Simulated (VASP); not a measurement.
Calculation: PBE GGA with D3 dispersion (Becke-Johnson damping), VASP's PBE PAW potentials (set 64) (plane waves; VASP 6.6.1).

Input for VASP

INCAR:
```
SYSTEM = MoSe2 bilayer
PREC = Accurate; ENCUT = 400; LREAL = .False.
LASPH = .True.
EDIFF = 1E-6; NELM = 100; ALGO = Normal
LMAXMIX = 4
ISMEAR = 0; SIGMA = 0.05
GGA = PE; IVDW = 12
IBRION = 2; NSW = 30; ISIF = 2
EDIFFG = -0.02
LWAVE = .False.; LCHARG = .False.
```

**KPOINTS**
```
Automatic mesh
0
Gamma
12 12 1
0 0 0
```

### POSCAR
```
MoSe2 bilayer
1.0
  3.2166919910   0.0000000000   0.0000000000
 -1.6083459955   2.7857372430   0.0000000000
  0.0000000000   0.0000000000  25.9215247485
Mo Se
2 4
Cartesian
  1.6083476038   0.9285781524   9.7443926095
 -0.0000016083   1.8571590906  16.1771321390
 -0.0000016083   1.8571590906  11.4212607010
 -0.0000016083   1.8571590906   8.0671153701
  1.6083476038   0.9285781524  17.8544093784
  1.6083476038   0.9285781524  14.5002640475
```

POTCAR, in this order: Mo_sv Se (PBE.64 set). Program: vasp_std.

The run wrote:

### OUTCAR
```
 ion  position               nearest neighbor table
   1  0.667  0.333  0.376-   3 2.50   3 2.50   3 2.50   4 2.50   4 2.50   4 2.50
   2  0.333  0.667  0.624-   6 2.50   6 2.50   6 2.50   5 2.50   5 2.50   5 2.50
   3  0.333  0.667  0.441-   1 2.50   1 2.50   1 2.50
   4  0.333  0.667  0.311-   1 2.50   1 2.50   1 2.50
   5  0.667  0.333  0.689-   2 2.50   2 2.50   2 2.50
   6  0.667  0.333  0.559-   2 2.50   2 2.50   2 2.50
  LATTYP: Found a hexagonal cell.
 ALAT       =     3.2166919910
 C/A-ratio  =     8.0584416603
 Subroutine PRICEL returns:
 Original cell was already a primitive cell.
 Subroutine GETGRP returns: Found 12 space group operations
The static configuration has the point symmetry D_3d.
The dynamic configuration has the point symmetry D_3d.
 Subroutine INISYM returns: Found 12 space group operations
 Subroutine IBZKPT returns following result:
 Found     19 irreducible k-points:

 Following reciprocal coordinates:
            Coordinates               Weight
  0.000000  0.000000  0.000000      1.000000
  0.083333 -0.000000  0.000000      6.000000
  0.166667 -0.000000  0.000000      6.000000
  0.250000  0.000000  0.000000      6.000000
  0.333333  0.000000  0.000000      6.000000
  0.416667  0.000000  0.000000      6.000000
  0.500000  0.000000  0.000000      3.000000
  0.083333  0.083333  0.000000      6.000000
  0.166667  0.083333  0.000000     12.000000
  0.250000  0.083333  0.000000     12.000000
  0.333333  0.083333  0.000000     12.000000
  0.416667  0.083333  0.000000     12.000000
  0.166667  0.166667  0.000000      6.000000
  0.250000  0.166667  0.000000     12.000000
  0.333333  0.166667  0.000000     12.000000
  0.416667  0.166667  0.000000      6.000000
  0.250000  0.250000  0.000000      6.000000
  0.333333  0.250000  0.000000     12.000000
  0.333333  0.333333  0.000000      2.000000
   k-points           NKPTS =     19   k-points in BZ     NKDIM =     19   number of bands    NBANDS=     31
   number of dos      NEDOS =    301   number of ions     NIONS =      6
   total plane-waves  NPLWV = 103680
   dimension x,y,z NGX =    24 NGY =   24 NGZ =  180
   dimension x,y,z NGXF=    48 NGYF=   48 NGZF=  360
   ions per type =               2   4
   PREC   = accura    normal or accurate (medium, high low for compatibility)
   ISTART =      0    job   : 0-new  1-cont  2-samecut
   ICHARG =      2    charge: 1-file 2-atom 10-const
   ISPIN  =      1    spin polarized calculation?
   LNONCOLLINEAR =      F non collinear calculations
   LSORBIT =      F    spin-orbit coupling
   INIWAV =      1    electr: 0-lowe 1-rand  2-diag
   ENCUT  =  400.0 eV  29.40 Ry    5.42 a.u.   5.25  5.25 42.27*2*pi/ulx,y,z
   NELM   =    100;   NELMIN=  2; NELMDL= -5     # of ELM steps
   EDIFF  = 0.1E-05   stopping-criterion for ELM
   LREAL  =      F    real-space projection
   NLSPLINE    = F    spline interpolate recip. space projectors
   LMAXMIX     =    4 max onsite mixed and CHGCAR
   VOSKOWN=      0    Vosko Wilk Nusair interpolation
   EDIFFG = -.2E-01   stopping-criterion for IOM
   NSW    =     30    number of steps for IOM
   NBLOCK =      1;   KBLOCK =     30    inner block; outer block
   IBRION =      2    ionic relax: 0-MD 1-quasi-New 2-CG
   NFREE  =      1    steps in history (QN), initial steepest desc. (CG)
   ISIF   =      2    stress and relaxation
   ISYM   =      2    0-nonsym 1-usesym 2-fastsym
   TEIN   =    0.0    initial temperature
   TEBEG  =    0.0;   TEEND  =   0.0 temperature during run
   SMASS  =  -3.00    Nose mass-parameter (am)
   PSTRESS=    0.0 pullay stress
   NELECT =      52.0000    total number of electrons
   EFERMI =   0.00;   METHOD = LEGACY
   ISMEAR =     0;   SIGMA  =   0.05  broadening in eV -4-tet -1-fermi 0-gaus
   IALGO  =     38    algorithm
...
```

### OSZICAR
```
       N       E                     dE             d eps       ncg     rms          rms(c)
DAV:   1     0.380938757100E+03    0.38094E+03   -0.25226E+04  1506   0.117E+03
DAV:   2    -0.156477506533E+02   -0.39659E+03   -0.38816E+03  1572   0.303E+02
DAV:   3    -0.408005784697E+02   -0.25153E+02   -0.24938E+02  1447   0.693E+01
DAV:   4    -0.415304501610E+02   -0.72987E+00   -0.72691E+00  1540   0.113E+01
DAV:   5    -0.415467572121E+02   -0.16307E-01   -0.16287E-01  1513   0.160E+00    0.273E+01
DAV:   6    -0.403305483001E+02    0.12162E+01   -0.13158E+01  1345   0.191E+01    0.795E+00
DAV:   7    -0.401332283187E+02    0.19732E+00   -0.95990E+00  1297   0.139E+01    0.726E+00
DAV:   8    -0.397121763939E+02    0.42105E+00   -0.19406E+00  1492   0.708E+00    0.172E+00
DAV:   9    -0.397183896238E+02   -0.62132E-02   -0.17073E-01  1526   0.193E+00    0.114E+00
DAV:  10    -0.397105884686E+02    0.78012E-02   -0.39081E-02  1516   0.113E+00    0.165E-01
DAV:  11    -0.397102883116E+02    0.30016E-03   -0.17172E-03  1494   0.214E-01    0.548E-02
DAV:  12    -0.397100937823E+02    0.19453E-03   -0.25573E-04  1435   0.766E-02    0.347E-02
DAV:  13    -0.397100142036E+02    0.79579E-04   -0.38328E-04  1454   0.857E-02    0.265E-02
DAV:  14    -0.397101456937E+02   -0.13149E-03   -0.70152E-05  1495   0.373E-02    0.709E-03
DAV:  15    -0.397102620788E+02   -0.11639E-03   -0.24695E-05  1266   0.179E-02    0.104E-02
DAV:  16    -0.397103055984E+02   -0.43520E-04   -0.45718E-06  1207   0.109E-02    0.384E-03
DAV:  17    -0.397103357240E+02   -0.30126E-04   -0.56721E-06  1148   0.701E-03    0.353E-03
DAV:  18    -0.397103453378E+02   -0.96138E-05   -0.10812E-06  1066   0.412E-03    0.162E-03
DAV:  19    -0.397103680069E+02   -0.22669E-04   -0.16338E-06  1001   0.271E-03    0.993E-04
DAV:  20    -0.397103775366E+02   -0.95297E-05   -0.28489E-07   965   0.131E-03    0.521E-04
DAV:  21    -0.397103917594E+02   -0.14223E-04   -0.12054E-06  1015   0.191E-03    0.220E-04
DAV:  22    -0.397103933476E+02   -0.15881E-05   -0.73348E-08   862   0.722E-04    0.161E-04
DAV:  23    -0.397103943507E+02   -0.10031E-05   -0.58176E-08   835   0.473E-04    0.732E-05
DAV:  24    -0.397103948298E+02   -0.47910E-06   -0.38815E-08   834   0.343E-04
   1 F= -.42261114E+02 E0= -.42261114E+02  d E =-.422611E+02
       N       E                     dE             d eps       ncg     rms          rms(c)
DAV:   1    -0.397283742288E+02   -0.17980E-01   -0.13992E+00  1178   0.453E+00    0.956E-01
DAV:   2    -0.397334282486E+02   -0.50540E-02   -0.65005E-02  1332   0.974E-01    0.428E-01
DAV:   3    -0.397333980286E+02    0.30220E-04   -0.11982E-03  1505   0.164E-01    0.245E-01
DAV:   4    -0.397334586149E+02   -0.60586E-04   -0.11346E-03  1442   0.165E-01    0.110E-01
DAV:   5    -0.397333580223E+02    0.10059E-03   -0.54148E-04  1436   0.111E-01    0.143E-02
DAV:   6    -0.397333591951E+02   -0.11728E-05   -0.34764E-05  1273   0.255E-02    0.140E-02
DAV:   7    -0.397333589888E+02    0.20627E-06   -0.16980E-06  1007   0.639E-03
   2 F= -.42279334E+02 E0= -.42279334E+02  d E =-.182207E-01
       N       E                     dE             d eps       ncg     rms          rms(c)
DAV:   1    -0.397344833428E+02   -0.11241E-02   -0.46286E-02  1192   0.822E-01    0.176E-01
DAV:   2    -0.397346463489E+02   -0.16301E-03   -0.21404E-03  1367   0.177E-01    0.763E-02
DAV:   3    -0.397346426393E+02    0.37096E-05   -0.35119E-05  1377   0.278E-02    0.439E-02
DAV:   4    -0.397346408417E+02    0.17976E-05   -0.21014E-05  1484   0.235E-02    0.166E-02
DAV:   5    -0.397346395596E+02    0.12821E-05   -0.96761E-06  1264   0.152E-02    0.232E-03
DAV:   6    -0.397346398518E+02   -0.29219E-06   -0.77300E-07   806   0.419E-03
   3 F= -.42279754E+02 E0= -.42279754E+02  d E =-.186402E-01
```

**OUTCAR**
```
------------------------ aborting loop because EDIFF is reached ----------------------------------------
 Edisp (eV)   -2.54511
  FORCE on cell =-STRESS in cart. coord.  units (eV):
  Direction    XX          YY          ZZ          XY          YZ          ZX
  --------------------------------------------------------------------------------------
  Total       3.12882     3.12882    -0.25105    -0.00000     0.00000     0.00000
  in kB      21.58148    21.58148    -1.73164    -0.00000     0.00000     0.00000
  external pressure =       13.81 kB  Pullay stress =        0.00 kB
  volume of cell :      232.28
      direct lattice vectors                 reciprocal lattice vectors
     3.216691991  0.000000000  0.000000000     0.310878382  0.179485700  0.000000000
    -1.608345995  2.785737243  0.000000000     0.000000000  0.358971401  0.000000000
     0.000000000  0.000000000 25.921524749     0.000000000  0.000000000  0.038577978
 POSITION                                       TOTAL-FORCE (eV/Angst)
 -----------------------------------------------------------------------------------
      1.60835      0.92858      9.74459        -0.000000      0.000000      0.005373
     -0.00000      1.85716     16.17693         0.000000     -0.000000     -0.005373
     -0.00000      1.85716     11.44502         0.000000     -0.000000     -0.003595
     -0.00000      1.85716      8.04445        -0.000000     -0.000000     -0.002195
      1.60835      0.92858     17.87708        -0.000000      0.000000      0.002195
      1.60835      0.92858     14.47650        -0.000000      0.000000      0.003595
 -----------------------------------------------------------------------------------
    total drift:                               -0.000000     -0.000000      0.000000
  FREE ENERGIE OF THE ION-ELECTRON SYSTEM (eV)
  ---------------------------------------------------
  free  energy   TOTEN  =       -42.2797539825 eV

  energy  without entropy=      -42.2797539825  energy(sigma->0) =      -42.27975398

 reached required accuracy - stopping structural energy minimisation
```
(Selected blocks of OUTCAR.)

### CONTCAR
```
MoSe2 bilayer
   1.00000000000000
     3.2166919909999998    0.0000000000000000    0.0000000000000000
    -1.6083459954999999    2.7857372429999998    0.0000000000000000
     0.0000000000000000    0.0000000000000000   25.9215247485000013
  Mo              Se
     2     4
Direct
     0.6666669999999968    0.3333330000000032    0.3759265778879097
     0.3333330000000032    0.6666669999999968    0.6240734221120903
     0.3333330000000032    0.6666669999999968    0.4415258053429653
     0.3333330000000032    0.6666669999999968    0.3103384761207062
     0.6666669999999968    0.3333330000000032    0.6896615238792868
     0.6666669999999968    0.3333330000000032    0.5584741946570349
```

OUTCAR:
```
 val. band max:        0.7377442628   @ k =   0.3333   0.3333   0.0000

 cond. band min:       1.9377617844   @ k =   0.1667   0.1667   0.0000


 Fermi energy:         1.1328271870

 k-point     1 :       0.0000    0.0000    0.0000
  band No.  band energies     occupation
      1     -60.0812      2.00000
      2     -60.0812      2.00000
      3     -34.2952      2.00000
      4     -34.2947      2.00000
      5     -34.0237      2.00000
      6     -34.0237      2.00000
      7     -34.0236      2.00000
      8     -34.0236      2.00000
      9     -13.9425      2.00000
     10     -13.7442      2.00000
     11     -12.9796      2.00000
     12     -12.7199      2.00000
     13      -5.3650      2.00000
     14      -4.7022      2.00000
     15      -2.1403      2.00000
     16      -1.3035      2.00000
     17      -1.3035      2.00000
     18      -1.2946      2.00000
     19      -1.2946      2.00000
     20      -0.9040      2.00000
     21      -0.2813      2.00000
     22      -0.2812      2.00000
     23      -0.2543      2.00000
     24      -0.2542      2.00000
     25      -0.0971      2.00000
     26       0.7222      2.00000
     27       3.7275      0.00000
     28       3.7275      0.00000
     29       3.7890      0.00000
     30       3.7890      0.00000
     31       3.9168      0.00000

 k-point     2 :       0.0833   -0.0000    0.0000
  band No.  band energies     occupation
      1     -60.0791      2.00000
      2     -60.0791      2.00000
      3     -34.2904      2.00000
      4     -34.2901      2.00000
      5     -34.0465      2.00000
      6     -34.0465      2.00000
      7     -34.0290      2.00000
      8     -34.0288      2.00000
      9     -13.8368      2.00000
     10     -13.6393      2.00000
     11     -12.9144      2.00000
     12     -12.6613      2.00000
     13      -5.2381      2.00000
     14      -4.5747      2.00000
     15      -2.2594      2.00000
     16      -1.5750      2.00000
     17      -1.5586      2.00000
...
```

The cell holds a wide vacuum, so values per volume refer to the whole cell.

The cell is a sheet with vacuum, built from a generated structure.
